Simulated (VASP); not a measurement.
Here is the system:

```xyz
3
Lattice="0.0000 3.2249 3.2249 3.2249 0.0000 3.2249 3.2249 3.2249 0.0000" Properties=species:S:1:pos:R:3 pbc="T T T"
Li     1.6125     1.6125     1.6125
Li     4.8374     4.8374     4.8374
Te     0.0000     0.0000     0.0000
```

All values below come from PBEsol GGA, VASP's PBE PAW potentials (set 64) (plane waves; VASP). Run with 650 eV cut-off, 6×6×6 Γ-centred mesh, Gaussian smearing of 0.050 eV, potentials Li_sv Te.

Problem. Give the elastic stiffness tensor with the ions relaxed (GPa, in the frame of the cell).

Solution. 
```
      xx    yy    zz    yz    xz    xy
--  ----  ----  ----  ----  ----  ----
xx  48.1  16.8  16.8   0.0   0.0   0.0
yy  16.8  48.1  16.8   0.0   0.0   0.0
zz  16.8  16.8  48.1   0.0   0.0   0.0
yz   0.0   0.0   0.0  21.5   0.0   0.0
xz   0.0   0.0   0.0   0.0  21.5   0.0
xy   0.0   0.0   0.0   0.0   0.0  21.5
```

Problem. Estimate the Hill bulk modulus, Hill shear modulus, Young's modulus, Poisson's ratio.

Solution. 
```
Item                  Result
------------------  --------
Hill bulk modulus   27.2 GPa
Hill shear modulus  18.9 GPa
Young's modulus     46.1 GPa
Poisson's ratio        0.218
```

The compound is Li2Te in the antifluorite structure. It was relaxed first.
